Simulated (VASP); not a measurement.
All values below come from LDA (Ceperley-Alder, Perdew-Zunger), VASP's LDA PAW potentials (set 64) (plane waves; VASP).

Input for VASP

**INCAR**
```
ALGO = Normal
EDIFF = 1E-7
ENCUT = 520
ISIF = 2
ISMEAR = -5
LASPH = .True.
LCHARG = .True.
LEFG = .True.
LMAXMIX = 4
LORBIT = 11
LREAL = .False.
LWAVE = .False.
NEDOS = 601
NELM = 100
PREC = Accurate
SYSTEM = Li2Se
```

POSCAR:
```
Li2Se
1
    0.0000000000     2.9283898037     2.9283898037
    2.9283898037     0.0000000000     2.9283898037
    2.9283898037     2.9283898037     0.0000000000
Li Se
2 1
Direct
  0.2500000000   0.2500000000   0.2500000000
  0.7500000000   0.7500000000   0.7500000000
  0.0000000000   0.0000000000   0.0000000000
```

KPOINTS:
```
Regular mesh
0
Gamma
  7 7 7
```

POTCAR, in this order: Li_sv Se (LDA.64 set). Program: vasp_std.

Output

**OSZICAR**
```
       N       E                     dE             d eps       ncg     rms          rms(c)
DAV:   1     0.408392673761E+02    0.40839E+02   -0.58291E+03   400   0.118E+03
DAV:   2    -0.581039418354E+01   -0.46650E+02   -0.44733E+02   486   0.198E+02
DAV:   3    -0.121933911921E+02   -0.63830E+01   -0.63573E+01   692   0.561E+01
DAV:   4    -0.124073142558E+02   -0.21392E+00   -0.21380E+00   636   0.119E+01
DAV:   5    -0.124099905360E+02   -0.26763E-02   -0.26760E-02   562   0.122E+00    0.284E+00
DAV:   6    -0.122136267390E+02    0.19636E+00   -0.32328E-01   446   0.244E+00    0.175E+00
DAV:   7    -0.121813249669E+02    0.32302E-01   -0.14155E-01   544   0.172E+00    0.717E-01
DAV:   8    -0.121806470217E+02    0.67795E-03   -0.12648E-02   486   0.821E-01    0.200E-01
DAV:   9    -0.121805283540E+02    0.11867E-03   -0.89773E-04   538   0.166E-01    0.106E-01
DAV:  10    -0.121805818873E+02   -0.53533E-04   -0.71604E-05   452   0.672E-02    0.342E-02
DAV:  11    -0.121805817897E+02    0.97548E-07   -0.62370E-06   560   0.230E-02    0.112E-02
DAV:  12    -0.121805819898E+02   -0.20008E-06   -0.14724E-06   486   0.773E-03    0.472E-03
DAV:  13    -0.121805819083E+02    0.81462E-07   -0.40979E-07   462   0.434E-03
   1 F= -.12180582E+02 E0= -.12180582E+02  d E =0.000000E+00
```

OUTCAR:
```
------------------------ aborting loop because EDIFF is reached ----------------------------------------
  FORCE on cell =-STRESS in cart. coord.  units (eV):
  Direction    XX          YY          ZZ          XY          YZ          ZX
  --------------------------------------------------------------------------------------
  Total       -0.0347665     -0.0347665     -0.0347665      0.0000000      0.0000000      0.0000000
  in kB       -1.1090603     -1.1090603     -1.1090603      0.0000000      0.0000000      0.0000000
  external PRESSURE =      -1.1090603 kB  Pullay stress =       0.0000000 kB
  volume of cell :       50.22
      direct lattice vectors                 reciprocal lattice vectors
     0.000000000  2.928389804  2.928389804    -0.170742296  0.170742296  0.170742296
     2.928389804  0.000000000  2.928389804     0.170742296 -0.170742296  0.170742296
     2.928389804  2.928389804  0.000000000     0.170742296  0.170742296 -0.170742296
 POSITION                                       TOTAL-FORCE (eV/Angst)
 -----------------------------------------------------------------------------------
      1.46419      1.46419      1.46419        -0.000000     -0.000000     -0.000000
      4.39258      4.39258      4.39258         0.000000      0.000000      0.000000
      0.00000      0.00000      0.00000         0.000000     -0.000000      0.000000
 -----------------------------------------------------------------------------------
    total drift:                               -0.000000     -0.000000      0.000000
  FREE ENERGIE OF THE ION-ELECTRON SYSTEM (eV)
  ---------------------------------------------------
  free  energy   TOTEN  =       -12.1805819083 eV

  energy  without entropy=      -12.1805819083  energy(sigma->0) =      -12.18058191

 total charge

# of ion       s       p       d       tot
------------------------------------------
    1        2.021   0.076   0.000   2.098
    2        2.021   0.076   0.000   2.098
    3        1.425   2.524   0.005   3.954
--------------------------------------------------
tot          5.468   2.677   0.005   8.149

 Electric field gradients after diagonalization (V/A^2)
 (convention: |V_zz| > |V_xx| > |V_yy|)
----------------------------------------------------------------------
 ion       V_xx      V_yy      V_zz     asymmetry (V_yy - V_xx)/ V_zz
----------------------------------------------------------------------
   1      -0.002    -0.002     0.003       0.000
   2      -0.002    -0.002     0.003       0.000
   3      -0.000    -0.000     0.001       0.000
```
(Selected blocks of OUTCAR.)

**OUTCAR**
```
 val. band max:        1.4315086077   @ k =   0.0000   0.0000   0.0000

 cond. band min:       4.3170422369   @ k =   0.4286   0.4286   0.0000


 Fermi energy:         1.4613415044

 k-point     1 :       0.0000    0.0000    0.0000
  band No.  band energies     occupation
      1     -42.1945      2.00000
      2     -42.1576      2.00000
      3     -10.1910      2.00000
      4       1.4315      2.00000
      5       1.4315      2.00000
      6       1.4315      2.00000
      7       4.9694      0.00000
      8       6.9268      0.00000
      9       6.9268      0.00000
     10       6.9268      0.00000

 k-point     2 :       0.1429    0.0000    0.0000
  band No.  band energies     occupation
      1     -42.1925      2.00000
      2     -42.1592      2.00000
      3     -10.1205      2.00000
      4       0.5357      2.00000
      5       1.2953      2.00000
      6       1.2953      2.00000
      7       5.5632      0.00000
      8       7.2378      0.00000
      9       7.2378      0.00000
     10       7.5088      0.00000

 k-point     3 :       0.2857    0.0000    0.0000
  band No.  band energies     occupation
      1     -42.1870      2.00000
      2     -42.1640      2.00000
      3      -9.9501      2.00000
      4      -0.8175      2.00000
      5       1.0337      2.00000
      6       1.0337      2.00000
      7       6.2389      0.00000
      8       7.5127      0.00000
      9       7.5127      0.00000
     10       8.7131      0.00000

 k-point     4 :       0.4286    0.0000    0.0000
  band No.  band energies     occupation
      1     -42.1794      2.00000
      2     -42.1711      2.00000
      3      -9.7991      2.00000
      4      -1.6528      2.00000
      5       0.8561      2.00000
      6       0.8561      2.00000
      7       6.6608      0.00000
      8       7.3222      0.00000
      9       7.3222      0.00000
     10       9.4273      0.00000

 k-point     5 :       0.1429    0.1429    0.0000
...
```

The compound is Li2Se in the antifluorite structure. It was relaxed first, which changed the volume by -7 %.
